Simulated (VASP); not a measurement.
# Te2Mo (Pmn2_1) in VASP: notebook, part 3 of 3

VASP 6.6.1. The steps go on from the part before.

## 4. Relaxation of cell and atoms, PBEsol

Input file INCAR:

```
SYSTEM = Te2Mo
ALGO = Normal
EDIFF = 1E-6
EDIFFG = -0.01
ENCUT = 600
GGA = PS
IBRION = 2
ISIF = 3
ISMEAR = 0
KPAR = 4
LASPH = .True.
LCHARG = .False.
LREAL = .False.
LWAVE = .False.
NELM = 80
NSW = 90
PREC = Accurate
SIGMA = 0.03
```

Input file KPOINTS:

```
k-points
0
Gamma
  8 4 2
  0 0 0
```

Input file POSCAR:

```
Te2Mo
1.0
    3.4770000000      0.0000000000      0.0000000000
    0.0000000000      6.3350000000      0.0000000000
    0.0000000000      0.0000000000     13.8890000000
Mo Te
4 8
Direct
    0.0000000000      0.6052000000      0.5003000000
    0.5000000000      0.3948000000      0.0003000000
    0.0000000000      0.0301000000      0.0147000000
    0.5000000000      0.9699000000      0.5147000000
    0.0000000000      0.8626000000      0.6557000000
    0.5000000000      0.1374000000      0.1557000000
    0.0000000000      0.6405000000      0.1125000000
    0.5000000000      0.3595000000      0.6125000000
    0.0000000000      0.2900000000      0.8593000000
    0.5000000000      0.7100000000      0.3593000000
    0.0000000000      0.2160000000      0.4027000000
    0.5000000000      0.7840000000      0.9027000000
```

Potentials or basis: VASP PAW PBE potentials, release 64 (Mo_sv, Te).

On the command line:

```bash
cat potpaw_PBE.64/Mo_sv/POTCAR potpaw_PBE.64/Te/POTCAR > POTCAR
mpirun -np 4 vasp_std > vasp.out
```

OUTCAR:

```text
SYSTEM = Te2Mo
   EDIFF = 1E-6
   EDIFFG = -0.01
   ENCUT = 600
   GGA = PS
   IBRION = 2
   ISIF = 3
   ISMEAR = 0
   LASPH = .True.
   LREAL = .False.
   NELM = 80
   NSW = 90
   PREC = Accurate

 ion  position               nearest neighbor table
   1  0.000  0.605  0.500-  10 2.70  10 2.70   5 2.71   8 2.81   8 2.81  11 2.81   4 2.90   4 2.90

   2  0.500  0.395  0.000-   9 2.70   9 2.70   6 2.71   7 2.81   7 2.81  12 2.81   3 2.90   3 2.90

   3  0.000  0.030  0.015-   6 2.71   6 2.71   9 2.71  12 2.81  12 2.81   7 2.82   2 2.90   2 2.90

   4  0.500  0.970  0.515-   5 2.71   5 2.71  10 2.71  11 2.81  11 2.81   8 2.82   1 2.90   1 2.90

   5  0.000  0.863  0.656-   1 2.71   4 2.71   4 2.71   8 3.65   8 3.65   8 3.68   8 3.68
   6  0.500  0.137  0.156-   2 2.71   3 2.71   3 2.71   7 3.65   7 3.65   7 3.68   7 3.68
   7  0.000  0.641  0.112-   2 2.81   2 2.81   3 2.82  12 3.51  12 3.51   6 3.65   6 3.65   6 3.68
                             6 3.68
   8  0.500  0.359  0.612-   1 2.81   1 2.81   4 2.82  11 3.51  11 3.51   5 3.65   5 3.65   5 3.68
                             5 3.68
   9  0.000  0.290  0.859-   2 2.70   2 2.70   3 2.71  12 3.63  12 3.63
  10  0.500  0.710  0.359-   1 2.70   1 2.70   4 2.71  11 3.63  11 3.63
  11  0.000  0.216  0.403-   4 2.81   4 2.81   1 2.81   8 3.51   8 3.51  10 3.63  10 3.63
  12  0.500  0.784  0.903-   3 2.81   3 2.81   2 2.81   7 3.51   7 3.51   9 3.63   9 3.63

  LATTYP: Found a simple orthorhombic cell.
 ALAT       =     3.4770000000
 B/A-ratio  =     1.8219729652
 C/A-ratio  =     3.9945355191

  Lattice vectors:

 A1 = (   3.4770000000,   0.0000000000,   0.0000000000)
 A2 = (   0.0000000000,   6.3350000000,   0.0000000000)
 A3 = (   0.0000000000,   0.0000000000,  13.8890000000)

Analysis of symmetry for initial positions (statically):
=====================================================================
 Subroutine PRICEL returns:
 Original cell was already a primitive cell.

 Routine SETGRP: Setting up the symmetry group for a
 simple orthorhombic supercell.

 Subroutine GETGRP returns: Found  4 space group operations
 (whereof  2 operations were pure point group operations)
 out of a pool of  8 trial point group operations.

The static configuration has the point symmetry C_1h.
 The point group associated with its full space group is C_2v.

Analysis of symmetry for dynamics (positions and initial velocities):
=====================================================================
 Subroutine PRICEL returns:
 Original cell was already a primitive cell.

 Routine SETGRP: Setting up the symmetry group for a
 simple orthorhombic supercell.

 Subroutine GETGRP returns: Found  4 space group operations
 (whereof  2 operations were pure point group operations)
 out of a pool of  8 trial point group operations.

The dynamic configuration has the point symmetry C_1h.
 The point group associated with its full space group is C_2v.

 Subroutine INISYM returns: Found  4 space group operations
 (whereof  2 operations are pure point group operations),
 and found     1 'primitive' translations

----------------------------------------------------------------------------------------

                                     Primitive cell

  volume of cell :     305.9302

  direct lattice vectors                    reciprocal lattice vectors
     3.477000000  0.000000000  0.000000000     0.287604257  0.000000000  0.000000000
     0.000000000  6.335000000  0.000000000     0.000000000  0.157853197  0.000000000
[... 99 lines left out ...]
   ISPIN  =      1    spin polarized calculation?
   LNONCOLLINEAR =      F non collinear calculations
   LSORBIT =      F    spin-orbit coupling
   LASPH  =      T    aspherical Exc in radial PAW
   ENCUT  =  600.0 eV  44.10 Ry    6.64 a.u.   6.94 12.65 27.74*2*pi/ulx,y,z
   NELM   =     80;   NELMIN=  2; NELMDL= -5     # of ELM steps
   EDIFF  = 0.1E-05   stopping-criterion for ELM
   LREAL  =      F    real-space projection
   EDIFFG = -.1E-01   stopping-criterion for IOM
   NSW    =     90    number of steps for IOM
   IBRION =      2    ionic relax: 0-MD 1-quasi-New 2-CG
   NFREE  =      1    steps in history (QN), initial steepest desc. (CG)
   ISIF   =      3    stress and relaxation
   ISYM   =      2    0-nonsym 1-usesym 2-fastsym
   POTIM  = 0.5000    time-step for ionic-motion
   TEBEG  =    0.0;   TEEND  =   0.0 temperature during run
   PSTRESS=    0.0 pullay stress
   NELECT =     104.0000    total number of electrons
   NUPDOWN=      -1.0000    fix difference up-down
   EMIN   =  10.00;   EMAX   =-10.00  energy-range for DOS
   EFERMI =   0.00;   METHOD = LEGACY
   ISMEAR =     0;   SIGMA  =   0.03  broadening in eV -4-tet -1-fermi 0-gaus
   EFERMI_NEDOS =   21; number of points for ismear=-14 and -15
   IALGO  =     38    algorithm
   IMIX   =      4    mixing-type and parameters
     AMIX     =   0.40;   BMIX     =  1.00
     AMIX_MAG =   1.60;   BMIX_MAG =  1.00
  volume/ion in A,a.u.               =      25.49       172.04
  Fermi-wavevector in a.u.,A,eV,Ry     =   1.142559  2.159123 17.761594  1.305440
  Thomas-Fermi vector in A             =   2.279256
   LORBIT       =      0    0 simple, 1 ext, 2 COOP (PROOUT), +10 PAW based schemes
   GGA     = PS    functional components
   LHFCALC =     F    Hartree Fock is set to
   AEXX    =    0.0000 exact exchange contribution
   IVDW    =     0    specifies the selected vdW correction
   LEPSILON=     F    determine dielectric tensor
   LRPA    =     F    only Hartree local field effects (RPA)
 conjugate gradient relaxation of ions
 non-spin polarized calculation
 Gauss-broadening in eV      SIGMA  =   0.03
  energy-cutoff  :      600.00
  volume of cell :      305.93
 maximum number of plane-waves:     10264
 NGX is ok and might be reduce to    28
   NGX = 13   NGY = 25   NGZ = 55

--------------------------------------- Ionic step        1  -------------------------------------------

 number of electron     103.9999999 magnetization

 Free energy of the ion-electron system (eV)
  ---------------------------------------------------
  ext. energy  EPLUGINS =         0.00000000
  ---------------------------------------------------
  free energy    TOTEN  =       -78.51475705 eV

  energy without entropy =      -78.51203050  energy(sigma->0) =      -78.51339377

------------------------ aborting loop because EDIFF is reached ----------------------------------------

  FORCE on cell =-STRESS in cart. coord.  units (eV):
  Direction    XX          YY          ZZ          XY          YZ          ZX
  --------------------------------------------------------------------------------------
  -------------------------------------------------------------------------------------
  Total       -4.2911992     -3.2356889     -4.1611974      0.0000000      0.0000000      0.0000000
  in kB      -22.4733061    -16.9455258    -21.7924777      0.0000000      0.0000000      0.0000000
  external PRESSURE =     -20.4037699 kB  Pullay stress =       0.0000000 kB
[... 119 lines left out ...]
  FREE ENERGIE OF THE ION-ELECTRON SYSTEM (eV)
  ---------------------------------------------------
  free  energy   TOTEN  =       -78.5568352428 eV

  energy  without entropy=      -78.5539786883  energy(sigma->0) =      -78.55540697

[... ionic steps 4 to 27 ...]

--------------------------------------- Ionic step       28  -------------------------------------------

 number of electron     103.9999997 magnetization

------------------------ aborting loop because EDIFF is reached ----------------------------------------
[... 87 lines left out ...]
--------------------------------------- Ionic step       30  -------------------------------------------

 number of electron     103.9999997 magnetization

 Free energy of the ion-electron system (eV)
  ---------------------------------------------------
  ext. energy  EPLUGINS =         0.00000000
  ---------------------------------------------------
  free energy    TOTEN  =       -78.57523088 eV

  energy without entropy =      -78.57422841  energy(sigma->0) =      -78.57472964

 E-fermi :   8.5059     XC(G=0): -10.6460

 val. band max:        8.4894261883   @ k =   0.1250   0.0000   0.0000
 cond. band min:       8.5312579793   @ k =   0.1250   0.2500   0.0000
 fundamental gap:      0.0418317910
 Fermi energy:         8.5059478611

 k-point     1 :       0.0000    0.0000    0.0000
  band No.  band energies     occupation
      1     -52.5004      2.00000
      2     -52.5004      2.00000
      3     -52.4391      2.00000
      4     -52.4391      2.00000
      5     -26.8014      2.00000
      6     -26.8014      2.00000
[... 1549 lines left out ...]
     61      10.6778      0.00000
     62      10.6778      0.00000

 [... further k-points ...]
[... 5 lines left out ...]
  --------------------------------------------------------------------------------------
  -------------------------------------------------------------------------------------
  Total       -0.0885965     -0.0039619     -0.0063029      0.0000000      0.0000000      0.0000000
  in kB       -0.4797992     -0.0214559     -0.0341338      0.0000000      0.0000000      0.0000000
  external PRESSURE =      -0.1784630 kB  Pullay stress =       0.0000000 kB
[... 27 lines left out ...]
  FREE ENERGIE OF THE ION-ELECTRON SYSTEM (eV)
  ---------------------------------------------------
  free  energy   TOTEN  =       -78.5752308812 eV

  energy  without entropy=      -78.5742284069  energy(sigma->0) =      -78.57472964

 reached required accuracy - stopping structural energy minimisation
```

It took 50 min on 4 MPI ranks of Intel Xeon Platinum 8488C (Sapphire Rapids), shared host; peak memory 0.82 GiB.

What came out:

```yaml
Free_energy: -78.5752 eV
Relaxed_volume: 24.65 Å³/atom
Relaxed_cell: a = 3.457 Å, b = 6.340 Å, c = 13.499 Å, α = 90.00°, β = 90.00°, γ = 90.00°
Space_group_after_relaxing_to_0.05_Å: Pmn2_1 (No. 31)
Energy_gained_by_relaxing: 5.0 meV/atom
Ionic_steps: 30
Pressure_after_relaxing: 0.0 GPa
Largest_force_after_relaxing: 0.010 eV/Å
Band_gap_on_the_k_mesh: none (metal or under the smearing width)
```

Forces on the atoms (eV/Å):
```
Mo   0.000  0.001 -0.003
Mo   0.000 -0.001 -0.003
Mo   0.000  0.008  0.006
Mo   0.000 -0.008  0.006
Te   0.000 -0.001 -0.001
Te   0.000  0.001 -0.001
Te   0.000 -0.001 -0.002
Te   0.000  0.001 -0.002
Te   0.000  0.008 -0.003
Te   0.000 -0.008 -0.003
Te   0.000 -0.009  0.003
Te   0.000  0.009  0.003
```

The path:
```csv
step,energy change (eV),largest force (eV/Å),pressure (GPa),volume (Å³)
1,0.0000,0.2749,-2.04,305.93
2,0.0681,0.7927,3.62,291.78
3,-0.0421,0.1405,-0.01,300.42
4,-0.0421,0.1480,0.02,300.31
5,-0.0488,0.0940,0.04,299.82
6,-0.0517,0.0697,0.08,299.28
7,-0.0535,0.0376,-0.13,299.67
8,-0.0535,0.0358,-0.13,299.70
9,-0.0542,0.0656,0.12,298.91
10,-0.0542,0.0532,0.07,299.06
11,-0.0549,0.0280,-0.03,299.05
12,-0.0549,0.0291,-0.04,299.05
13,-0.0549,0.0314,-0.05,299.05
14,-0.0553,0.0312,-0.03,298.71
15,-0.0564,0.0326,0.03,297.71
16,-0.0577,0.0849,0.17,295.70
17,-0.0578,0.0846,0.17,295.65
18,-0.0582,0.0842,0.14,295.47
19,-0.0587,0.0842,0.10,295.13
20,-0.0585,0.0847,0.03,294.43
21,-0.0588,0.0843,0.08,294.84
22,-0.0591,0.0708,0.07,294.94
23,-0.0597,0.0309,0.02,295.24
24,-0.0600,0.0506,-0.06,295.84
25,-0.0600,0.0399,-0.04,295.66
26,-0.0602,0.0340,0.01,295.62
27,-0.0603,0.0248,0.07,295.55
28,-0.0604,0.0174,0.02,295.72
29,-0.0604,0.0141,-0.01,295.84
30,-0.0605,0.0099,-0.02,295.85
```

Final structure:
```yaml
crystal:
  lattice:
    - [3.45667, 0.00000, 0.00000]
    - [0.00000, 6.34012, 0.00000]
    - [0.00000, 0.00000, 13.49932]
  atoms:
    - { symbol: Mo, position: [0.00000, 0.60538, 0.50075] }
    - { symbol: Mo, position: [0.50000, 0.39462, 0.00075] }
    - { symbol: Mo, position: [0.00000, 0.03173, 0.01447] }
    - { symbol: Mo, position: [0.50000, 0.96827, 0.51447] }
    - { symbol: Te, position: [0.00000, 0.86143, 0.65920] }
    - { symbol: Te, position: [0.50000, 0.13857, 0.15920] }
    - { symbol: Te, position: [0.00000, 0.64212, 0.11176] }
    - { symbol: Te, position: [0.50000, 0.35788, 0.61176] }
    - { symbol: Te, position: [0.00000, 0.29091, 0.85614] }
    - { symbol: Te, position: [0.50000, 0.70909, 0.35614] }
    - { symbol: Te, position: [0.00000, 0.21576, 0.40288] }
    - { symbol: Te, position: [0.50000, 0.78424, 0.90288] }
```

Caveat: the PAW data sets were made with another functional, which shifts forces and pressure a little.

## 5. Relaxation of cell and atoms, PBEsol

This run uses another cell than the first one, of 24.65 Å³/atom, 0.967 times its volume.

INCAR: that of step 4 with these lines changed.

```diff
@@ -2,4 +2,4 @@
 ALGO = Normal
-EDIFF = 1E-6
-EDIFFG = -0.01
+EDIFF = 1E-7
+EDIFFG = -0.005
 ENCUT = 600
```

KPOINTS is that of step 4.

Input file POSCAR:

```
Te2Mo                                   
1.0
    3.4566742430      0.0000000000      0.0000000000
    0.0000000000      6.3401189510      0.0000000000
    0.0000000000      0.0000000000     13.4993176608
  Mo              Te            
     4     8
Direct
     0.0000000000000000    0.6053839916852269    0.5007483535442475
     0.5000000000000000    0.3946160083147661    0.0007483535442474
     0.0000000000000000    0.0317274813983200    0.0144736249853851
     0.5000000000000000    0.9682725186016801    0.5144736249853850
     0.0000000000000000    0.8614282869655857    0.6591973835894377
     0.5000000000000000    0.1385717130344143    0.1591973835894380
     0.0000000000000000    0.6421230613184880    0.1117596709611045
     0.5000000000000000    0.3578769386815114    0.6117596709611044
     0.0000000000000000    0.2909128230843632    0.8561415862941868
     0.5000000000000000    0.7090871769156364    0.3561415862941869
     0.0000000000000000    0.2157611058437922    0.4028793806256394
     0.5000000000000000    0.7842388941562080    0.9028793806256394
```

On the command line:

```bash
cat potpaw_PBE.64/Mo_sv/POTCAR potpaw_PBE.64/Te/POTCAR > POTCAR
mpirun -np 4 vasp_std > vasp.out
```

Run time: 11 min. Hardware: 4 MPI ranks of Intel Xeon Platinum 8488C (Sapphire Rapids), shared host; peak memory 0.74 GiB.

Results (log left out):

```
Free energy                            : -78.5730 eV
Relaxed volume                         : 24.65 Å³/atom
Relaxed cell                           : a = 3.456 Å, b = 6.340 Å, c = 13.501 Å, α = 90.00°, β = 90.00°, γ = 90.00°
Space group after relaxing (to 0.05 Å) : Pmn2_1 (No. 31)
Energy gained by relaxing              : 0.0 meV/atom
Ionic steps                            : 6
Pressure after relaxing                : 0.0 GPa
Largest force after relaxing           : 0.004 eV/Å
Band gap on the k mesh                 : none (metal or under the smearing width)
```

Forces on the atoms (eV/Å):
```
Mo   0.000 -0.004 -0.001
Mo   0.000  0.004 -0.001
Mo   0.000  0.004  0.000
Mo   0.000 -0.004  0.000
Te   0.000 -0.004 -0.002
Te   0.000  0.004 -0.002
Te   0.000  0.004 -0.002
Te   0.000 -0.004 -0.002
Te   0.000  0.004  0.003
Te   0.000 -0.004  0.003
Te   0.000 -0.003  0.002
Te   0.000  0.003  0.002
```

Final structure:
```
CELL_PARAMETERS angstrom
3.45561 0.00000 0.00000
0.00000 6.34037 0.00000
0.00000 0.00000 13.50138
ATOMIC_POSITIONS crystal
Mo 0.00000 0.60534 0.50073
Mo 0.50000 0.39466 0.00073
Mo 0.00000 0.03189 0.01449
Mo 0.50000 0.96811 0.51450
Te 0.00000 0.86137 0.65922
Te 0.50000 0.13863 0.15922
Te 0.00000 0.64213 0.11174
Te 0.50000 0.35787 0.61174
Te 0.00000 0.29107 0.85610
Te 0.50000 0.70893 0.35610
Te 0.00000 0.21555 0.40291
Te 0.50000 0.78445 0.90291
```

Levels at points of the mesh, in eV from the Fermi level:
```
           k point  band 48  band 49  band 50  band 51  band 52  band 53  band 54  band 55  band 56  band 57
(0.00, 0.00, 0.00)    -0.51    -0.45    -0.19     0.09     0.25     0.37     0.59     0.83     0.92     1.08
(0.50, 0.00, 0.00)    -1.81    -1.67    -1.67    -1.46    -1.46     0.96     0.96     1.13     1.13     1.19
(0.00, 0.50, 0.00)    -1.00    -0.92    -0.92    -0.66    -0.47    -0.14    -0.11     0.81     0.92     1.48
(0.50, 0.50, 0.00)    -1.94    -1.13    -1.13    -1.05    -1.05     0.99     0.99     1.01     1.01     1.74
(0.00, 0.00, 0.50)    -0.72    -0.08    -0.08     0.08     0.08     0.44     0.44     0.88     0.88     1.49
(0.50, 0.00, 0.50)    -1.78    -1.63    -1.63    -1.57    -1.57     0.94     0.94     1.12     1.12     1.24
(0.00, 0.50, 0.50)    -1.00    -0.92    -0.92    -0.48    -0.48    -0.09    -0.09     0.85     0.85     1.33
(0.50, 0.50, 0.50)    -1.92    -1.13    -1.13    -1.04    -1.04     0.95     0.95     1.04     1.04     1.60
```

Caveat: the PAW data sets were made with another functional, which shifts forces and pressure a little.
